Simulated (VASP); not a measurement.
All values below come from PBEsol GGA, VASP's PBE PAW potentials (set 64) (plane waves; VASP).

VASP input:

KPOINTS:
```
Automatic mesh
0
Gamma
7 7 11
0 0 0
```

### INCAR
```
ALGO = Normal
EDIFF = 1E-7
EDIFFG = -0.01
ENCUT = 520
GGA = PS
IBRION = 2
ISIF = 4
ISMEAR = 1
ISPIN = 2
LASPH = .True.
LCHARG = .False.
LMAXMIX = 4
LORBIT = 10
LREAL = .False.
LWAVE = .False.
MAGMOM = 2.4 -2.4 -0.0 2*0.0 -0.0
NELM = 100
NSW = 30
PREC = Accurate
SIGMA = 0.1
SYSTEM = MnO2
```

File POSCAR:
```
MnO2
1
    4.3731691832     0.0000000000     0.0000000000
    0.0000000000     4.3731691832     0.0000000000
    0.0000000000     0.0000000000     2.8337283232
Mn O
2 4
Direct
  0.0000000000   1.0000000000   0.0000000000
  0.5000000000   0.5000000000   0.5000000000
  0.3034927808   0.3034927808   0.0000000000
  0.8034927808   0.1965072192   0.5000000000
  0.1965072192   0.8034927808   0.5000000000
  0.6965072192   0.6965072192   0.0000000000
```

POTCAR, in this order: Mn_pv O (PBE.64 set). Program: vasp_std.

Task: Predict the energy per atom (σ→0), cell moment, band gap (on the k-mesh).

Result: 
| Property | Value |
|---|---|
| energy per atom (σ→0) | -8.434 eV/atom |
| cell moment | 0.00 μB |
| band gap (on the k-mesh) | none (metal, semimetal or under 0.01 eV) |

**OSZICAR**
```
...
       N       E                     dE             d eps       ncg     rms          rms(c)
DAV:   1    -0.506049353917E+02   -0.96665E-05   -0.13804E-02  7200   0.777E-01    0.426E-02
DAV:   2    -0.506049559266E+02   -0.20535E-04   -0.29568E-04  8010   0.129E-01    0.272E-02
DAV:   3    -0.506049542151E+02    0.17116E-05   -0.17777E-05  9368   0.559E-02    0.200E-02
DAV:   4    -0.506049523310E+02    0.18841E-05   -0.56863E-06  9308   0.303E-02    0.910E-03
DAV:   5    -0.506049520490E+02    0.28196E-06   -0.12128E-06  8956   0.112E-02    0.355E-03
DAV:   6    -0.506049520666E+02   -0.17543E-07   -0.13068E-07  3644   0.280E-03
   2 F= -.50604952E+02 E0= -.50604905E+02  d E =-.263851E-04  mag=    -0.0000
```

The compound is MnO2 in the rutile structure. This run relaxes it. Symmetry was kept, so distortions that lower it aren't found.
